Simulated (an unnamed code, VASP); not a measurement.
## Ta36O (O/Ta(110)): VASP beside the unnamed code

One calculation is typed for both programs; each brings its own data sets. How far apart do they land? The structure shown is the start of the unnamed-code relaxation below; VASP solves that cell, so the two are compared at the walk's first step.

Method: plane waves, with VASP 6.6.1 beside it; PBE, in the unnamed code.

### Step 1. Starting point

The cell holds 37 atoms: 36 Ta and 1 O. Its edges and angles: a = 8.600 Å, b = 8.600 Å, c = 26.770 Å, α = 90.0°, β = 90.0°, γ = 70.5°. Vacuum lies along c.

### Step 2. The unnamed code: relaxation, PBE

The unnamed code runs on its PAW soft_1 files.

The two programs are compared at the cell with which this relaxation starts, whose forces are those of its first step.

input.yaml

```yaml
crystal:
  lattice:
    - [7.0215703371, -4.965, 0.0]
    - [7.0215703371, 4.965, 0.0]
    - [0.0, 0.0, 26.7703697879]
  atoms:
    - { symbol: Ta, position: [0.0, 0.0, 0.3361925917] }
    - { symbol: Ta, position: [0.1666666667, 0.1666666667, 0.4236222188] }
    - { symbol: Ta, position: [0.0, 0.0, 0.511153124] }
    - { symbol: Ta, position: [0.1666666667, 0.1666666667, 0.595174877] }
    - { symbol: Ta, position: [0.0, 0.3333333333, 0.3361925917] }
    - { symbol: Ta, position: [0.1666666667, 0.5, 0.4236222188] }
    - { symbol: Ta, position: [0.0, 0.3333333333, 0.511153124] }
    - { symbol: Ta, position: [0.1666666667, 0.5, 0.595174877] }
    - { symbol: Ta, position: [0.0, 0.6666666667, 0.3361925917] }
    - { symbol: Ta, position: [0.1666666667, 0.8333333333, 0.4236222188] }
    - { symbol: Ta, position: [0.0, 0.6666666667, 0.511153124] }
    - { symbol: Ta, position: [0.1666666667, 0.8333333333, 0.595174877] }
    - { symbol: Ta, position: [0.3333333333, 0.0, 0.3361925917] }
    - { symbol: Ta, position: [0.5, 0.1666666667, 0.4236222188] }
    - { symbol: Ta, position: [0.3333333333, 0.0, 0.511153124] }
    - { symbol: Ta, position: [0.5, 0.1666666667, 0.595174877] }
    - { symbol: Ta, position: [0.3333333333, 0.3333333333, 0.3361925917] }
    - { symbol: Ta, position: [0.5, 0.5, 0.4236222188] }
    - { symbol: Ta, position: [0.3333333333, 0.3333333333, 0.511153124] }
    - { symbol: Ta, position: [0.5, 0.5, 0.595174877] }
    - { symbol: Ta, position: [0.3333333333, 0.6666666667, 0.3361925917] }
    - { symbol: Ta, position: [0.5, 0.8333333333, 0.4236222188] }
    - { symbol: Ta, position: [0.3333333333, 0.6666666667, 0.511153124] }
    - { symbol: Ta, position: [0.5, 0.8333333333, 0.595174877] }
    - { symbol: Ta, position: [0.6666666667, 0.0, 0.3361925917] }
    - { symbol: Ta, position: [0.8333333333, 0.1666666667, 0.4236222188] }
    - { symbol: Ta, position: [0.6666666667, 0.0, 0.511153124] }
    - { symbol: Ta, position: [0.8333333333, 0.1666666667, 0.595174877] }
    - { symbol: Ta, position: [0.6666666667, 0.3333333333, 0.3361925917] }
    - { symbol: Ta, position: [0.8333333333, 0.5, 0.4236222188] }
    - { symbol: Ta, position: [0.6666666667, 0.3333333333, 0.511153124] }
    - { symbol: Ta, position: [0.8333333333, 0.5, 0.595174877] }
    - { symbol: Ta, position: [0.6666666667, 0.6666666667, 0.3361925917] }
    - { symbol: Ta, position: [0.8333333333, 0.8333333333, 0.4236222188] }
    - { symbol: Ta, position: [0.6666666667, 0.6666666667, 0.511153124] }
    - { symbol: Ta, position: [0.8333333333, 0.8333333333, 0.595174877] }
    - { symbol: O, position: [0.28, 0.28, 0.6638074083] }
kpoints:
  mp_grid: { grid: [4, 4, 1] }
hamiltonian:
  xc: pbe
  pseudopotentials: { kind: paw, paw: { folder: soft_1 } }
scf:
  occupations: { method: fermi_dirac, width: 0.1 }
  convergence: { dr2_threshold: 1.0e-08 }
efield:
  axis: 3
  dipole_correction: true
  ramp_position: 0.97
  ramp_width: 0.06
relax:
  f_tol: 0.02
  max_steps: 60
  constraints:
    - { sites: [0, 1, 4, 5, 8, 9, 12, 13, 16, 17, 20, 21, 24, 25, 28, 29, 32, 33] }
output:
  write_potential: true
  write_density: true
  volumetric_format: npy
```

On the command line:

```sh
$ dft run input.yaml --threads 4 --pin off --max-ram 16384MiB --backend cpu --events-out ev --progress --plain --runs-dir out
```

Numbers of over 12 decimals in the logs are rounded to 6 here.

What it wrote:

```text
Engine: dft, aarch64-unknown-linux-gnu
Pseudopotentials: kind: paw
Pseudopotential: Ta, paw, valence charge 13, recommended cutoff 420 eV (normal), soft_1/Ta.paw
Pseudopotential: O, paw, valence charge 6, recommended cutoff 420 eV (normal), soft_1/O.paw
Functional definition: PBE
  parameter kappa = 0.804
  parameter beta = 0.066725
  exchange = pbe_x(kappa = kappa, mu = beta*pi^2/3)
  correlation = pbe_c(beta = beta)
Crystal: 37 atoms, lattice volume = 1866.542 Å³
Basis set: ecut = 420 eV, 36583 PW (Γ), exchange–correlation on 120×120×360 points (8 copies of the dense FFT grid, shifted against one another)
Bands: 285, of which v1, the nominal top of the filled ones, is band 237 counted from 1 (236 counted from 0)
Symmetry: 2 space group operations
Space group: Cm (ITA 8), of the structure as read, at distance tolerance 1.2e-4 Å
k-points: 7 of 16 (time reversal used)
Non-local potential: Ta, projectors of the file, l = 0: 3, l = 1: 2, l = 2: 2, l = 3: 1
Non-local potential: O, projectors of the file, l = 0: 2, l = 1: 2, l = 2: 1
PAW form: soft (Blöchl's): semilocal exchange-correlation on the pseudo side does not see the compensation charge
PAW one-centre angular grid: Ta, 590 points (default); XC on 64 Gauss nodes
PAW one-centre angular grid: O, 110 points (default); XC on 64 Gauss nodes
Initial density: superposition of atomic densities (neutral atoms: chi_scale 0, normalization atom)
Initial wavefunctions: pseudopotential atomic-orbital guess
Functional: x = pbe(κ = 0.804, μ = 0.219515), c = pbe(β = 0.066725)
SCF iter   1: F=—  HF=-358169.693063 eV  |F-HF|=—  |Δ(HF+E_count)|=         —  Δρ=4.26e-2  dr2=3.72e2  ethr=3.10e-3  p=-0.000 e·Å  D=-2.01e-8 V/Å  ΔV_dip=0.00 eV  dr2_dipole=7.02e0  V_vac-E_F(+/−)=7.39/7.39 eV  ⟨swp⟩=12.3  Hψ=10661  notcnv=0
efield: sawtooth ramp at fractional position 0.9700 (set: `efield.ramp_position`, or a place that a band, a saddle search or an elastic batch's reference lends), width 0.0600; the density the first Hamiltonian is built on has a dipole p = -0.000 e·Å; the dipole correction subtracts the counter field D = -2.01e-8 V/Å, which shifts the + side's vacuum level by +0.00 eV against the − side's; the planar-averaged density in the ramp window peaks in size at 3.3e-7 e/Å³
preconditioner: auto → LDOS  [metal: Δε(μ)=0.015 eV  Ē_g=4.242 eV  σ=0.100 eV  W_gap=0.04  n_scr=312 (ndim 8)  ℏωp=11.7 eV  f_vac=0.568  D(μ)=36.22/eV (n_scr^D=208)  β→1.0]
SCF iter   2: F=—  HF=-358151.029138 eV  |F-HF|=—  |Δ(HF+E_count)|=    1.87e1  Δρ=3.93e-2  dr2=1.42e2  ethr=3.10e-3  p=-0.323 e·Å  D=-3.13e-2 V/Å  ΔV_dip=0.84 eV  dr2_dipole=4.97e0  V_vac-E_F(+/−)=4.75/3.92 eV  ⟨swp⟩=10.0  Hψ=6360  notcnv=0
SCF iter   3: F=—  HF=-358144.004064 eV  |F-HF|=—  |Δ(HF+E_count)|=    7.03e0  Δρ=6.03e-3  dr2=5.57e0  ethr=3.10e-3  p=-0.165 e·Å  D=-1.60e-2 V/Å  ΔV_dip=0.43 eV  dr2_dipole=4.02e-2  V_vac-E_F(+/−)=5.67/5.24 eV  ⟨swp⟩=5.4  Hψ=5383  notcnv=0  defer=3
SCF iter   4: F=—  HF=-358143.827190 eV  |F-HF|=—  |Δ(HF+E_count)|=   1.77e-1  Δρ=1.51e-3  dr2=9.93e-2  ethr=1.18e-3  p=-0.172 e·Å  D=-1.66e-2 V/Å  ΔV_dip=0.45 eV  dr2_dipole=1.43e-2  V_vac-E_F(+/−)=5.34/4.89 eV  ⟨swp⟩=2.6  Hψ=2439  notcnv=0  defer=4
SCF iter   5: F=—  HF=-358143.853204 eV  |F-HF|=—  |Δ(HF+E_count)|=   2.60e-2  Δρ=9.55e-4  dr2=5.99e-2  ethr=2.09e-5  p=-0.169 e·Å  D=-1.64e-2 V/Å  ΔV_dip=0.44 eV  dr2_dipole=1.88e-3  V_vac-E_F(+/−)=5.27/4.83 eV  ⟨swp⟩=3.6  Hψ=4254  notcnv=0  defer=3
SCF iter   6: F=—  HF=-358143.851448 eV  |F-HF|=—  |Δ(HF+E_count)|=   1.76e-3  Δρ=2.47e-4  dr2=2.92e-3  ethr=1.26e-5  p=-0.165 e·Å  D=-1.60e-2 V/Å  ΔV_dip=0.43 eV  dr2_dipole=9.66e-5  V_vac-E_F(+/−)=5.26/4.83 eV  ⟨swp⟩=2.0  Hψ=2440  notcnv=0  defer=3
SCF iter   7: F=—  HF=-358143.851614 eV  |F-HF|=—  |Δ(HF+E_count)|=   1.67e-4  Δρ=8.78e-5  dr2=2.87e-4  ethr=6.16e-7  p=-0.163 e·Å  D=-1.58e-2 V/Å  ΔV_dip=0.42 eV  dr2_dipole=1.04e-6  V_vac-E_F(+/−)=5.24/4.82 eV  ⟨swp⟩=2.0  Hψ=2781  notcnv=0  defer=3
SCF iter   8: F=—  HF=-358143.851667 eV  |F-HF|=—  |Δ(HF+E_count)|=   5.24e-5  Δρ=2.97e-5  dr2=5.24e-5  ethr=6.06e-8  p=-0.162 e·Å  D=-1.57e-2 V/Å  ΔV_dip=0.42 eV  dr2_dipole=1.10e-5  V_vac-E_F(+/−)=5.23/4.81 eV  ⟨swp⟩=3.4  Hψ=3902  notcnv=0  defer=3
SCF iter   9: F=—  HF=-358143.851779 eV  |F-HF|=—  |Δ(HF+E_count)|=   1.13e-4  Δρ=8.95e-6  dr2=5.79e-6  ethr=1.11e-8  p=-0.162 e·Å  D=-1.57e-2 V/Å  ΔV_dip=0.42 eV  dr2_dipole=1.28e-6  V_vac-E_F(+/−)=5.23/4.81 eV  ⟨swp⟩=2.0  Hψ=2651  notcnv=0  defer=3
SCF iter  10: F=—  HF=-358143.850953 eV  |F-HF|=—  |Δ(HF+E_count)|=   8.26e-4  Δρ=2.62e-6  dr2=2.33e-7  ethr=1.22e-9  p=-0.162 e·Å  D=-1.57e-2 V/Å  ΔV_dip=0.42 eV  dr2_dipole=2.00e-9  V_vac-E_F(+/−)=5.23/4.81 eV  ⟨swp⟩=2.1  Hψ=2767  notcnv=0  defer=3
[...]
k-point 2: bands = [... 233 lower, 3.4444, 3.4794, 3.5256, 3.5561, 3.6140, 3.6241, 3.6682, 3.6883, ... 44 higher]
  k-point 6: bands = [... 233 lower, 3.4179, 3.4454, 3.4475, 3.5659, 3.5826, 3.5938, 3.6198, 3.6740, ... 44 higher]
--- Relaxed structure (9 steps of the walk, 8 accepted, 0 SCFs on fresh bases) ---
  F+E_penalty+E_count = -358146.28426104 eV   max|allowed force component| = 5.095e-3 eV/Å
  atoms:
    - { symbol: Ta, position: [0.0, 0.0, 0.336193] }
    - { symbol: Ta, position: [0.1666666667, 0.1666666667, 0.423622] }
    - { symbol: Ta, position: [-0.000732483, -0.000732483, 0.512184] }
    - { symbol: Ta, position: [0.152070, 0.152070, 0.598186] }
    - { symbol: Ta, position: [0.0, 0.3333333333, 0.336193] }
    - { symbol: Ta, position: [0.1666666667, 0.5, 0.423622] }
    - { symbol: Ta, position: [9.413549674563981e-5, 0.331158, 0.511821] }
    - { symbol: Ta, position: [0.168047, 0.489863, 0.597465] }
    - { symbol: Ta, position: [0.0, 0.6666666667, 0.336193] }
    - { symbol: Ta, position: [0.166667, 0.833333, 0.423622] }
    - { symbol: Ta, position: [-0.00130082, 0.667066, 0.510907] }
    - { symbol: Ta, position: [0.165552, 0.823417, 0.596740] }
    - { symbol: Ta, position: [0.3333333333, 0.0, 0.336193] }
    - { symbol: Ta, position: [0.5, 0.1666666667, 0.423622] }
    - { symbol: Ta, position: [0.331158, 9.413549674563981e-5, 0.511821] }
    - { symbol: Ta, position: [0.489863, 0.168047, 0.597465] }
    - { symbol: Ta, position: [0.3333333333, 0.3333333333, 0.336193] }
    - { symbol: Ta, position: [0.5, 0.5, 0.423622] }
    - { symbol: Ta, position: [0.332741, 0.332741, 0.510534] }
    - { symbol: Ta, position: [0.505822, 0.505822, 0.594219] }
    - { symbol: Ta, position: [0.333333, 0.6666666667, 0.336193] }
    - { symbol: Ta, position: [0.5, 0.833333, 0.423622] }
    - { symbol: Ta, position: [0.332224, 0.665622, 0.511357] }
    - { symbol: Ta, position: [0.499889, 0.833202, 0.594385] }
[...]
- { symbol: Ta, position: [0.6666666667, 0.333333, 0.336193] }
    - { symbol: Ta, position: [0.833333, 0.5, 0.423622] }
    - { symbol: Ta, position: [0.665622, 0.332224, 0.511357] }
    - { symbol: Ta, position: [0.833202, 0.499889, 0.594385] }
    - { symbol: Ta, position: [0.6666666667, 0.6666666667, 0.336193] }
    - { symbol: Ta, position: [0.8333333333, 0.8333333333, 0.423622] }
    - { symbol: Ta, position: [0.666390, 0.666390, 0.510742] }
    - { symbol: Ta, position: [0.832920, 0.832920, 0.595006] }
    - { symbol: O, position: [0.281270, 0.281270, 0.637954] }
```

Wall time 24 min (4 threads of Arm Neoverse V1, shared host); peak memory 9.5 GiB.

Reading the cycles: dr2 is the Hartree energy of the density residual (eV), the measure of convergence; HF is the Harris–Foulkes estimate of the energy, which meets the free energy F at convergence.

### Step 3. VASP: single point, PBE, start cell

The same cell, functional, mesh and smearing now go to VASP, with its own data sets.

Lines of VASP's logs that name or quote its potential files are left out.

INCAR

```
SYSTEM = Ta36O
PREC = Accurate
ENCUT = 520
EDIFF = 1E-06
NELM = 120
ISMEAR = -1
SIGMA = 0.1
LREAL = Auto
ALGO = Normal
GGA = PE
NBANDS = 236
LASPH = .TRUE.
LORBIT = 11
LWAVE = .FALSE.
LCHARG = .FALSE.
ISIF = 2
LDIPOL = .TRUE.
IDIPOL = 3
DIPOL = 0.5 0.5 0.472
LVHAR = .TRUE.
GGA_COMPAT = .FALSE.
NELMDL = -8
KPAR = 4
```

POSCAR

```
Ta36O
1.0
    7.0215703371     -4.9650000000      0.0000000000
    7.0215703371      4.9650000000      0.0000000000
    0.0000000000      0.0000000000     26.7703697879
Ta O
36 1
Direct
    0.0000000000      0.0000000000      0.3361925917
    0.1666666349      0.1666666349      0.4236222021
    0.0000000000      0.0000000000      0.5111531185
    0.1666666349      0.1666666349      0.5951748940
    0.9999999683      0.3333333016      0.3361925917
    0.1666666744      0.5000000077      0.4236222021
    0.9999999683      0.3333333016      0.5111531185
    0.1666666744      0.5000000077      0.5951748940
    0.0000000077      0.6666666744      0.3361925917
    0.1666666427      0.8333333093      0.4236222021
    0.0000000077      0.6666666744      0.5111531185
    0.1666666427      0.8333333093      0.5951748940
    0.3333333016      0.9999999683      0.3361925917
    0.5000000077      0.1666666744      0.4236222021
    0.3333333016      0.9999999683      0.5111531185
    0.5000000077      0.1666666744      0.5951748940
    0.3333333411      0.3333333411      0.3361925917
    0.4999999760      0.4999999760      0.4236222021
    0.3333333411      0.3333333411      0.5111531185
    0.4999999760      0.4999999760      0.5951748940
    0.3333333093      0.6666666427      0.3361925917
    0.5000000155      0.8333333488      0.4236222021
    0.3333333093      0.6666666427      0.5111531185
    0.5000000155      0.8333333488      0.5951748940
    0.6666666744      0.0000000077      0.3361925917
    0.8333333093      0.1666666427      0.4236222021
    0.6666666744      0.0000000077      0.5111531185
    0.8333333093      0.1666666427      0.5951748940
    0.6666666427      0.3333333093      0.3361925917
    0.8333333488      0.5000000155      0.4236222021
    0.6666666427      0.3333333093      0.5111531185
    0.8333333488      0.5000000155      0.5951748940
    0.6666666821      0.6666666821      0.3361925917
    0.8333333171      0.8333333171      0.4236222021
    0.6666666821      0.6666666821      0.5111531185
    0.8333333171      0.8333333171      0.5951748940
    0.2799999723      0.2799999723      0.6638074162
```

KPOINTS

```
Automatic mesh
0
Gamma
4 4 1
0 0 0
```

Potentials, in the order of the species: Ta_pv and O (PBE family, release 64).

On the command line:

```sh
$ mpirun -np 4 vasp_std
```

What it wrote:

```text
[banner, memory and clock lines left out]
running    4 mpi-ranks, on    1 nodes
[...]
LDA part: xc-table for (Slater+PW92), standard interpolation
 POSCAR, INCAR and KPOINTS ok, starting setup
[...]
entering main loop
       N       E                     dE             d eps       ncg     rms          rms(c)
DAV:   1     0.360232259777E+04    0.36023E+04   -0.22357E+05  4224   0.149E+03
DAV:   2    -0.233693934332E+03   -0.38360E+04   -0.37676E+04  3784   0.400E+02
DAV:   3    -0.436219208741E+03   -0.20253E+03   -0.19127E+03  4252   0.746E+01
DAV:   4    -0.447388381611E+03   -0.11169E+02   -0.10709E+02  4192   0.142E+01
[...]
DAV:  38    -0.412848238972E+03   -0.45429E-05   -0.22705E-07  2048   0.108E-03    0.608E-04
DAV:  39    -0.412848241731E+03   -0.27593E-05   -0.18303E-07  2008   0.799E-04    0.437E-04
DAV:  40    -0.412848242693E+03   -0.96105E-06   -0.95049E-08  1952   0.498E-04
   1 F= -.41284824E+03 E0= -.41200587E+03  d E =-.168475E+01
```

Parts of OUTCAR (step 3):

```text
  Total      -24.7096055    -23.4232995    -16.2442500      0.0000000      0.0000000     -0.5653910
  in kB      -21.2098953    -20.1057734    -13.9435186      0.0000000      0.0000000     -0.4853126
  external PRESSURE =     -18.4197291 kB  Pullay stress =       0.0000000 kB

 POSITION                                       TOTAL-FORCE (eV/Angst)
 -----------------------------------------------------------------------------------
      0.00000      0.00000      9.00000         0.013417     -0.000000      0.390839
      2.34052      0.00000     11.34052         0.002953     -0.000000     -0.437911
      0.00000      0.00000     13.68376         0.037421     -0.000000      0.021110
      2.34052      0.00000     15.93305         0.720534     -0.000000      2.236839
      9.36209     -3.31000      9.00000         0.005979     -0.015338      0.422007
      4.68105      1.65500     11.34052         0.000498      0.024626     -0.455968
      9.36209     -3.31000     13.68376        -0.048394      0.127699     -0.146967
      4.68105      1.65500     15.93305        -0.277235     -0.734054      1.903114
      4.68105      3.31000      9.00000        -0.001962      0.011993      0.420471
      7.02157      3.31000     11.34052         0.008821     -0.006668     -0.442035
      4.68105      3.31000     13.68376         0.066828      0.122318     -0.184734
      7.02157      3.31000     15.93305        -0.135484      0.060870     -0.050653
      9.36209      3.31000      9.00000         0.005979      0.015338      0.422007
      4.68105     -1.65500     11.34052         0.000498     -0.024626     -0.455968
[...]
-----------------------------------------------------------------------------------
    total drift:                                0.000563      0.000000     -0.009998

  FREE ENERGIE OF THE ION-ELECTRON SYSTEM (eV)
  ---------------------------------------------------
  free  energy   TOTEN  =      -412.8482426925 eV

  energy  without entropy=     -411.1634894926  energy(sigma->0) =     -412.00586609

[... 2 further parts left out ...]
[key lines of the parts left out:]
E-fermi :  -1.1523
```

### Step 4. Comparison

Known differences besides the potentials themselves: the data sets hold 474 valence electrons in the unnamed code (on its PAW soft_1 files) and 402 in VASP; the cutoff is 420 eV in the unnamed code and 520 eV in VASP (PREC = Accurate, projectors in real space). Total energies have different zeros and are not compared.

Forces on 7 of the 37 atoms, those with the largest forces and the largest differences (eV/Å; atoms numbered as in POSCAR):

| atom | unnamed code x, y, z | VASP x, y, z |
| --- | --- | --- |
| Ta4 | 0.737, 0.000, 2.248 | 0.721, 0.000, 2.237 |
| Ta6 | 0.000, 0.024, -0.451 | 0.000, 0.025, -0.456 |
| Ta8 | -0.280, -0.742, 1.907 | -0.277, -0.734, 1.903 |
| Ta14 | 0.000, -0.024, -0.451 | 0.000, -0.025, -0.456 |
| Ta16 | -0.280, 0.742, 1.907 | -0.277, 0.734, 1.903 |
| Ta18 | -0.023, 0.000, -0.447 | -0.023, 0.000, -0.454 |
| O37 | -0.108, 0.000, -4.862 | -0.101, 0.000, -4.835 |

The forces differ by 4.2 meV/Å r.m.s., which is 0.7 % of the r.m.s. force of 0.609 eV/Å (both taken over all components). Where the cell holds vacuum, a pressure given here is an average over it and none of the material.

### Step 5. Results

```
r.m.s. force difference (single point, PBE, start cell) : 0.69 % of the r.m.s. force
```

What this shows: The r.m.s. force difference is 0.69 % of the r.m.s. force (single point, PBE, start cell), within the 3 % picked in this series as the mark of a large difference. The data sets hold unlike numbers of valence electrons (474 in the unnamed code and 402 in VASP), so part of the differences may come from the potentials. Such differences can come from data sets, numerical settings and the points named under the comparisons, not from the functional's error against experiment.

[Lines on the potential files, build, host, timing and source positions are cut from VASP's logs without a mark.]

[Logs are printed without paths, hosts, clocks, repeated set-up lines and the standing remarks that a program may print on its own settings, such as how far it seeks lower states.]

[Hosts, paths, dates, database ids (printed as entryN), source tags and the programs' standing remarks are cut or masked in the printed files.]

[VASP runs that did not converge can be left out without a line of their own.]
